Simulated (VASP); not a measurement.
Set up this calculation in VASP 6.6.1, as the native input.

| Item | Value |
| --- | --- |
| Task | single point |
| Functional | PBE |
| Potentials or basis | VASP PAW PBE potentials, release 64 (N, B, Li_sv) |
| Cutoff | 520 eV |
| k mesh | 3 × 3 × 1 |
| Occupations | methfessel-paxton, width 0.15 eV |
| Spin | no spin polarisation |
| Dipole correction | no |
| Further INCAR settings | ALGO = Normal; EDIFF = 1e-06; NBANDS = 34 |

The structure of Li3BN2 lies in POSCAR:

```
Li3BN2
1.0
   -4.6668600000      0.0000000000      0.0000000000
    0.0527720000      4.7579500000      0.0000000000
    0.0000000000      0.0000000000    -15.0083460000
N B Li
4 2 6
Direct
    0.8025994433      0.7857810612      0.6977863517
    0.2867104414      0.6969129562      0.8908422687
    0.2266288343      0.1682718398      0.7062371163
    0.7039238476      0.2677375761      0.8779170603
    0.0117551896      0.9651486460      0.6886163205
    0.4859644909      0.5061442428      0.8826902711
    0.9759653483      0.9985720741      0.8185690815
    0.4864040764      0.5255576456      0.6389177062
    0.4506265637      0.0373509600      0.9421877667
    0.5116958702      0.9840633046      0.7657294814
    0.9491987970      0.5316625858      0.9528066584
    0.9737139519      0.4739766076      0.7584813810
```

The cell was built by a generator and needn't be a form met in nature.

One way to write it, as run:

INCAR

```
SYSTEM = Li3BN2
PREC = Accurate
ENCUT = 520
EDIFF = 1E-6
ISMEAR = 1
SIGMA = 0.15
LREAL = .FALSE.
LASPH = .TRUE.
NELM = 60
ALGO = Normal
ISIF = 2
LWAVE = .FALSE.
LCHARG = .FALSE.
GGA = PE
NBANDS = 34
```

KPOINTS

```
regular mesh
0
G
  3 3 1
  0 0 0
```

Potentials or basis: VASP PAW PBE potentials, release 64 (N, B, Li_sv).

The run is started by

```bash
$ cat potpaw_PBE.64/N/POTCAR potpaw_PBE.64/B/POTCAR potpaw_PBE.64/Li_sv/POTCAR > POTCAR
$ mpirun -np 1 vasp_std > vasp.out
```

Results of the run:

```
Largest force          : 5.107 eV/Å
Band gap on the k mesh : 0.15 eV, indirect (least direct gap 0.78 eV)
```

Caveat: the k mesh is coarse (spacing up to 0.45 Å⁻¹), so the values aren't converged.

Wall time 73 s on 1 thread of AMD EPYC 9R45 (Zen 5), on a shared host, peak memory 0.35 GiB.
